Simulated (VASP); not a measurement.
All values below come from PBE GGA, VASP's PBE PAW potentials (set 64) (plane waves; VASP).

The input files of a VASP run:

INCAR:
```
# general
SYSTEM   =  Zn8S3Se5
PREC     =  Accurate
ENCUT    =  400   # plane-wave cut-off (eV)
LREAL    =  Auto   # projection in real space or not
LASPH    =  .TRUE.

# electronic loop
EDIFF    =  1E-6
NELM     =  100   # most electronic steps
ALGO     =  Normal   # blocked Davidson
LMAXMIX  =  4

# smearing
ISMEAR   =  0
SIGMA    =  0.05   # width (eV)

# functional
GGA      =  PE

# ions
IBRION   =  2
NSW      =  60
ISIF     =  3   # ions, shape and volume
EDIFFG   =  -0.02

# output
LWAVE    =  .FALSE.
LCHARG   =  .FALSE.
```

File KPOINTS:
```
Automatic mesh
0
Gamma
3 3 3
0 0 0
```

### POSCAR
```
Zn8S3Se5
1.0
  0.0000000000   5.6270077616   5.6291282066
  5.6291282066   0.0000000000   5.6291282066
  5.6291282066   5.6270077616   0.0000000000
Zn Se S
8 5 3
Cart
  0.0406968238   5.5878937667   5.5884313828
  8.4029954861   2.8526178757   5.5884313828
  8.4445435652  11.1760103330   8.4428410551
  5.6698250304   2.8526178757   2.8552609271
  5.6282769518   2.8915090716   8.4428410551
  2.7738672795   5.5878937667   2.8552609271
  2.8154153586   2.8915090716   5.6299794619
  5.6282769518   5.5490025714   5.6299794619
  1.4072820516   1.4067519404   1.4089667157
  4.2218461549   4.2202558212   1.4072820516
  4.2201614909   1.4067519404   4.2218461549
  4.2235308190   7.0337597020   4.2218461549
  7.0364102583   7.0337597020   7.0347255942
  7.0364102583   4.2198662038   4.2218461549
  1.4072820516   4.2206454386   4.2218461549
  4.2218461549   4.2202558212   7.0364102583
```

POTCAR, in this order: Zn Se S (PBE.64 set). Program: vasp_std.

The run wrote:

**OUTCAR**
```
 ion  position               nearest neighbor table
   1  0.989  0.003  0.004-  15 2.37  11 2.46   9 2.46  10 2.46
   2  0.003  0.989  0.503-  14 2.37  12 2.46   9 2.46  10 2.46
   3  0.993  0.507  0.993-  16 2.39  14 2.39  11 2.48   9 2.48
   4  0.003  0.504  0.503-  14 2.37  13 2.46  11 2.46  10 2.46
   5  0.507  0.993  0.007-  16 2.39  15 2.39   9 2.48  12 2.48
   6  0.504  0.003  0.489-  15 2.37  13 2.46  12 2.46  10 2.46
   7  0.507  0.493  0.007-  16 2.39  15 2.39  11 2.48  13 2.48
   8  0.493  0.507  0.493-  16 2.39  14 2.39  13 2.48  12 2.48
   9  0.125  0.125  0.125-   1 2.46   2 2.46   3 2.48   5 2.48
  10  0.125  0.125  0.625-   1 2.46   2 2.46   4 2.46   6 2.46
  11  0.125  0.625  0.125-   1 2.46   4 2.46   3 2.48   7 2.48
  12  0.625  0.125  0.625-   2 2.46   6 2.46   8 2.48   5 2.48
  13  0.625  0.625  0.625-   4 2.46   6 2.46   8 2.48   7 2.48
  14  0.125  0.625  0.625-   2 2.37   4 2.37   3 2.39   8 2.39
  15  0.625  0.125  0.125-   1 2.37   6 2.37   5 2.39   7 2.39
  16  0.625  0.625  0.125-   7 2.39   3 2.39   8 2.39   5 2.39
  LATTYP: Found a body centered tetragonal cell.
 ALAT       =     7.9607894541
 C/A-ratio  =     1.4136808401
 Subroutine PRICEL returns:
 Original cell was already a primitive cell.
 Subroutine GETGRP returns: Found  8 space group operations
The static configuration has the point symmetry C_1h.
 The point group associated with its full space group is D_2d.
The dynamic configuration has the point symmetry C_1h.
 Subroutine INISYM returns: Found  8 space group operations
 Subroutine IBZKPT returns following result:
 Found      6 irreducible k-points:

 Following reciprocal coordinates:
            Coordinates               Weight
  0.000000  0.000000  0.000000      1.000000
  0.333333  0.000000  0.000000      8.000000
  0.333333  0.333333  0.000000      4.000000
 -0.333333  0.333333 -0.000000      8.000000
  0.333333  0.000000  0.333333      2.000000
 -0.333333  0.000000  0.333333      4.000000
   k-points           NKPTS =      6   k-points in BZ     NKDIM =      6   number of bands    NBANDS=     86
   number of dos      NEDOS =    301   number of ions     NIONS =     16
   total plane-waves  NPLWV = 157464
   dimension x,y,z NGX =    54 NGY =   54 NGZ =   54
   dimension x,y,z NGXF=   108 NGYF=  108 NGZF=  108
   ions per type =               8   5   3
   PREC   = accura    normal or accurate (medium, high low for compatibility)
   ISTART =      0    job   : 0-new  1-cont  2-samecut
   ICHARG =      2    charge: 1-file 2-atom 10-const
   ISPIN  =      1    spin polarized calculation?
   LNONCOLLINEAR =      F non collinear calculations
   LSORBIT =      F    spin-orbit coupling
   INIWAV =      1    electr: 0-lowe 1-rand  2-diag
   ENCUT  =  400.0 eV  29.40 Ry    5.42 a.u.  12.98 12.98 12.98*2*pi/ulx,y,z
   NELM   =    100;   NELMIN=  2; NELMDL= -5     # of ELM steps
   EDIFF  = 0.1E-05   stopping-criterion for ELM
   LREAL  =      T    real-space projection
   NLSPLINE    = F    spline interpolate recip. space projectors
   LMAXMIX     =    4 max onsite mixed and CHGCAR
   VOSKOWN=      0    Vosko Wilk Nusair interpolation
   EDIFFG = -.2E-01   stopping-criterion for IOM
   NSW    =     60    number of steps for IOM
   NBLOCK =      1;   KBLOCK =     60    inner block; outer block
   IBRION =      2    ionic relax: 0-MD 1-quasi-New 2-CG
   NFREE  =      1    steps in history (QN), initial steepest desc. (CG)
   ISIF   =      3    stress and relaxation
   ISYM   =      2    0-nonsym 1-usesym 2-fastsym
   TEIN   =    0.0    initial temperature
   TEBEG  =    0.0;   TEEND  =   0.0 temperature during run
   SMASS  =  -3.00    Nose mass-parameter (am)
   PSTRESS=    0.0 pullay stress
   NELECT =     144.0000    total number of electrons
   EFERMI =   0.00;   METHOD = LEGACY
   ISMEAR =     0;   SIGMA  =   0.05  broadening in eV -4-tet -1-fermi 0-gaus
   IALGO  =     38    algorithm
   LDIAG  =      T    sub-space diagonalisation (order eigenvalues)
   IMIX   =      4    mixing-type and parameters
...
```

### OSZICAR
```
       N       E                     dE             d eps       ncg     rms          rms(c)
DAV:   1     0.113496149761E+04    0.11350E+04   -0.54347E+04  1032   0.161E+03
DAV:   2     0.127219649686E+03   -0.10077E+04   -0.96586E+03  1032   0.410E+02
DAV:   3    -0.427262171881E+02   -0.16995E+03   -0.16536E+03  1170   0.156E+02
DAV:   4    -0.530809069764E+02   -0.10355E+02   -0.10280E+02  1184   0.381E+01
DAV:   5    -0.532815408411E+02   -0.20063E+00   -0.20025E+00  1160   0.524E+00    0.156E+01
DAV:   6    -0.504687623673E+02    0.28128E+01   -0.61385E+00  1538   0.379E+01    0.118E+01
DAV:   7    -0.505720260197E+02   -0.10326E+00   -0.66954E+00  1176   0.746E+00    0.490E+00
DAV:   8    -0.505118252409E+02    0.60201E-01   -0.46943E-01  1304   0.639E+00    0.204E+00
DAV:   9    -0.505184749366E+02   -0.66497E-02   -0.10917E-01  1304   0.393E+00    0.608E-01
DAV:  10    -0.505178390115E+02    0.63593E-03   -0.90613E-03  1256   0.174E+00    0.376E-01
DAV:  11    -0.505182761557E+02   -0.43714E-03   -0.43175E-03  1288   0.393E-01    0.198E-01
DAV:  12    -0.505187840654E+02   -0.50791E-03   -0.93843E-04  1152   0.241E-01    0.791E-02
DAV:  13    -0.505188833825E+02   -0.99317E-04   -0.43800E-04  1280   0.515E-01    0.485E-02
DAV:  14    -0.505188778780E+02    0.55045E-05   -0.12791E-04  1208   0.192E-01    0.197E-02
DAV:  15    -0.505188870039E+02   -0.91259E-05   -0.62204E-05  1208   0.385E-02    0.103E-02
DAV:  16    -0.505188866217E+02    0.38218E-06   -0.69116E-06  1248   0.449E-02
   1 F= -.50518887E+02 E0= -.50518887E+02  d E =-.505189E+02
       N       E                     dE             d eps       ncg     rms          rms(c)
DAV:   1    -0.505317389978E+02   -0.12852E-01   -0.33996E-01  1272   0.410E+00    0.841E-01
DAV:   2    -0.505218691778E+02    0.98698E-02   -0.66677E-02  1320   0.261E+00    0.302E-01
DAV:   3    -0.505208399073E+02    0.10293E-02   -0.29366E-03  1162   0.307E-01    0.160E-01
DAV:   4    -0.505204833733E+02    0.35653E-03   -0.49933E-04  1276   0.237E-01    0.593E-02
DAV:   5    -0.505204572440E+02    0.26129E-04   -0.76402E-05  1344   0.170E-01    0.281E-02
DAV:   6    -0.505204568503E+02    0.39364E-06   -0.52012E-05  1242   0.471E-02    0.720E-03
DAV:   7    -0.505204570996E+02   -0.24926E-06   -0.15159E-05  1112   0.330E-02    0.674E-03
DAV:   8    -0.505204562715E+02    0.82805E-06   -0.14077E-06   606   0.135E-02
   2 F= -.50520456E+02 E0= -.50520456E+02  d E =-.156965E-02
       N       E                     dE             d eps       ncg     rms          rms(c)
DAV:   1    -0.505207807867E+02   -0.32369E-03   -0.81123E-03  1284   0.639E-01    0.129E-01
DAV:   2    -0.505205478252E+02    0.23296E-03   -0.15623E-03  1314   0.395E-01    0.465E-02
DAV:   3    -0.505205256994E+02    0.22126E-04   -0.69246E-05  1164   0.480E-02    0.248E-02
DAV:   4    -0.505205192939E+02    0.64055E-05   -0.11792E-05  1276   0.381E-02    0.891E-03
DAV:   5    -0.505205190304E+02    0.26346E-06   -0.15095E-06   624   0.262E-02
   3 F= -.50520519E+02 E0= -.50520519E+02  d E =-.163241E-02
       N       E                     dE             d eps       ncg     rms          rms(c)
DAV:   1    -0.505215714955E+02   -0.10522E-02   -0.32534E-02  1272   0.127E+00    0.259E-01
DAV:   2    -0.505206288736E+02    0.94262E-03   -0.62600E-03  1294   0.792E-01    0.929E-02
DAV:   3    -0.505205334176E+02    0.95456E-04   -0.27944E-04  1156   0.917E-02    0.491E-02
DAV:   4    -0.505205029109E+02    0.30507E-04   -0.46752E-05  1242   0.718E-02    0.182E-02
DAV:   5    -0.505205010153E+02    0.18957E-05   -0.70498E-06  1208   0.526E-02    0.851E-03
DAV:   6    -0.505205012182E+02   -0.20293E-06   -0.52997E-06   938   0.141E-02
   4 F= -.50520501E+02 E0= -.50520501E+02  d E =-.161460E-02
```

**OUTCAR**
```
------------------------ aborting loop because EDIFF is reached ----------------------------------------
  FORCE on cell =-STRESS in cart. coord.  units (eV):
  Direction    XX          YY          ZZ          XY          YZ          ZX
  --------------------------------------------------------------------------------------
  Total        0.2655054      0.2797843      0.2655054      0.0000000     -0.0000000     -0.0000000
  in kB        1.1979954      1.2624237      1.1979954      0.0000000     -0.0000000     -0.0000000
  external PRESSURE =       1.2194715 kB  Pullay stress =       0.0000000 kB
  volume of cell :      355.08
      direct lattice vectors                 reciprocal lattice vectors
     0.000000000  5.618928176  5.621116899    -0.088950294  0.088984942  0.088950294
     5.621116899 -0.000000000  5.621116899     0.088950294 -0.088984942  0.088950294
     5.621116899  5.618928176  0.000000000     0.088950294  0.088984942 -0.088950294
 POSITION                                       TOTAL-FORCE (eV/Angst)
 -----------------------------------------------------------------------------------
      0.04028      5.58231      5.58084         0.002752      0.016782     -0.002752
      8.39140      2.84608      5.58084        -0.002752     -0.016782     -0.002752
      8.43349     11.16227      8.42986         0.007590      0.005505     -0.007590
      5.66140      2.84608      2.85084         0.002752     -0.016782      0.002752
      5.61930      2.88505      8.42986        -0.007590     -0.005505     -0.007590
      2.77028      5.58231      2.85084        -0.002752      0.016782      0.002752
      2.81237      2.88505      5.62293         0.007590     -0.005505      0.007590
      5.61930      5.54334      5.62293        -0.007590      0.005505      0.007590
      1.40528      1.40473      1.41122        -0.000000     -0.000000      0.005660
      4.21584      4.21420      1.40528        -0.000000     -0.000000      0.000000
      4.20990      1.40473      4.21584        -0.005660     -0.000000      0.000000
      4.22178      7.02366      4.21584         0.005660     -0.000000      0.000000
      7.02640      7.02366      7.02046        -0.000000     -0.000000     -0.005660
      7.02640      4.21721      4.21584         0.000000      0.011323      0.000000
      1.40528      4.21118      4.21584         0.000000     -0.011323      0.000000
      4.21584      4.21420      7.02640         0.000000     -0.000000      0.000000
 -----------------------------------------------------------------------------------
    total drift:                               -0.000013     -0.000010     -0.000013
  FREE ENERGIE OF THE ION-ELECTRON SYSTEM (eV)
  ---------------------------------------------------
  free  energy   TOTEN  =       -50.5205012182 eV

  energy  without entropy=      -50.5205012182  energy(sigma->0) =      -50.52050122

 reached required accuracy - stopping structural energy minimisation
```
(Selected blocks of OUTCAR.)

**CONTCAR**
```
Zn8S3Se5
   1.00000000000000
     0.0000000000000000    5.6189281759612877    5.6211168994411693
     5.6211168994411693   -0.0000000000000000    5.6211168994411693
     5.6211168994411693    5.6189281759612877    0.0000000000000000
  Zn              Se              S
     8     5     3
Direct
     0.9895759436864132    0.0032584123266416    0.0039072316603036
     0.0032584123266416    0.9895759436864132    0.5032584123266416
     0.9929512494250896    0.5067259172359589    0.9935969162029941
     0.0032584123266416    0.5039072316603036    0.5032584123266416
     0.5067259172359589    0.9929512494250896    0.0067259172359590
     0.5039072316603036    0.0032584123266416    0.4895759436864132
     0.5067259172359589    0.4935969162029941    0.0067259172359590
     0.4935969162029941    0.5067259172359589    0.4929512494250897
     0.1255284614890471    0.1255284614890471    0.1244715385109530
     0.1250000000000000    0.1250000000000000    0.6250000000000000
     0.1255284614890471    0.6244715385109529    0.1244715385109530
     0.6244715385109529    0.1255284614890471    0.6255284614890471
     0.6244715385109529    0.6244715385109529    0.6255284614890471
     0.1252681590347652    0.6247318409652348    0.6252681590347652
     0.6247318409652348    0.1252681590347652    0.1247318409652348
     0.6250000000000000    0.6250000000000000    0.1250000000000000
```
